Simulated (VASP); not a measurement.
VASP ran on this input.

**INCAR**
```
SYSTEM = HfS2
PREC = Accurate
ENCUT = 400
EDIFF = 1E-6
NELM = 100
ALGO = Normal
LREAL = .FALSE.
LASPH = .TRUE.
ISMEAR = 0
SIGMA = 1.0
GGA = PE
LMAXMIX = 6
LWAVE = .FALSE.
LCHARG = .FALSE.
ISIF = 2
```

File KPOINTS:
```
Automatic mesh
0
Gamma
6 6 4
0 0 0
```

POSCAR:
```
HfS2
1
    1.8150000000    -3.1436720000     0.0000000000
    1.8150000000     3.1436720000     0.0000000000
    0.0000000000     0.0000000000     5.8500000000
Hf S
1 2
Direct
  0.0000000000   0.0000000000   0.0000000000
  0.3333330000   0.6666670000   0.2500000000
  0.6666670000   0.3333330000   0.7500000000
```

POTCAR, in this order: Hf_pv S (PBE.64 set). Program: vasp_std.

The run wrote:

**standard output**
```
 POSCAR found type information on POSCAR HfS
 POSCAR found :  2 types and       3 ions
 Reading from existing POTCAR
 Reading from existing POTCAR
 LDA part: xc-table for (Slater+PW92), standard interpolation
 POSCAR, INCAR and KPOINTS ok, starting setup
 WAVECAR not read
 entering main loop
       N       E                     dE             d eps       ncg     rms          rms(c)
DAV:   1     0.840611236549E+02    0.84061E+02   -0.97150E+03   720   0.106E+03
DAV:   2    -0.196729891587E+02   -0.10373E+03   -0.10188E+03   931   0.235E+02
DAV:   3    -0.246553626276E+02   -0.49824E+01   -0.49665E+01  1007   0.480E+01
DAV:   4    -0.247122795329E+02   -0.56917E-01   -0.56901E-01   960   0.608E+00
DAV:   5    -0.247136093875E+02   -0.13299E-02   -0.13297E-02  1022   0.820E-01    0.483E+01
DAV:   6    -0.230286263946E+02    0.16850E+01   -0.59050E+00   853   0.120E+01    0.364E+01
DAV:   7    -0.229725454967E+02    0.56081E-01   -0.13418E+00   965   0.755E+00    0.355E+00
DAV:   8    -0.229426297740E+02    0.29916E-01   -0.14898E-01   888   0.261E+00    0.159E+00
DAV:   9    -0.229383678075E+02    0.42620E-02   -0.28284E-02   972   0.105E+00    0.559E-01
DAV:  10    -0.229385254581E+02   -0.15765E-03   -0.28485E-03   937   0.329E-01    0.252E-01
DAV:  11    -0.229386280662E+02   -0.10261E-03   -0.39629E-04   996   0.134E-01    0.404E-01
DAV:  12    -0.229385757835E+02    0.52283E-04   -0.20203E-04   923   0.825E-02    0.381E-02
DAV:  13    -0.229385782995E+02   -0.25160E-05   -0.97036E-06   986   0.234E-02    0.546E-03
DAV:  14    -0.229385785633E+02   -0.26381E-06   -0.57468E-07   682   0.578E-03
   1 F= -.22938579E+02 E0= -.22811807E+02  d E =-.253543E+00
```

**OUTCAR**
```
------------------------ aborting loop because EDIFF is reached ----------------------------------------
  FORCE on cell =-STRESS in cart. coord.  units (eV):
  Direction    XX          YY          ZZ          XY          YZ          ZX
  --------------------------------------------------------------------------------------
  Total        0.0146483      0.0146483      0.2857995      0.0000000      0.0000000     -0.0000000
  in kB        0.3515591      0.3515591      6.8591822      0.0000000      0.0000000     -0.0000000
  external PRESSURE =       2.5207668 kB  Pullay stress =       0.0000000 kB
  volume of cell :       66.76
      direct lattice vectors                 reciprocal lattice vectors
     1.815000000 -3.143672000  0.000000000     0.275482094 -0.159049672  0.000000000
     1.815000000  3.143672000  0.000000000     0.275482094  0.159049672  0.000000000
     0.000000000  0.000000000  5.850000000     0.000000000  0.000000000  0.170940171
  FREE ENERGIE OF THE ION-ELECTRON SYSTEM (eV)
  ---------------------------------------------------
  free  energy   TOTEN  =       -22.9385785633 eV

  energy  without entropy=      -22.6850355485  energy(sigma->0) =      -22.81180706
```
(Selected blocks of OUTCAR.)

Task: The run ends quietly. Is anything wrong with it?

Result: The cause: SIGMA is far too large. The run ends without an error. Against the sound run, the energy per atom (σ→0) rises by 0.020 eV/atom; the pressure decreases by 0.03 GPa; the band gap rises by 0.07 eV. To mend it, set SIGMA = 0.05.

The mended run (PBE GGA, plane waves, VASP's PBE PAW potentials (set 64)) converges, and its OSZICAR ends with
```
   1 F= -.22871589E+02 E0= -.22871589E+02  d E =-.100522E-18
```

The compound is HfS2 in the 1T layered structure. The cell was not relaxed at this level.
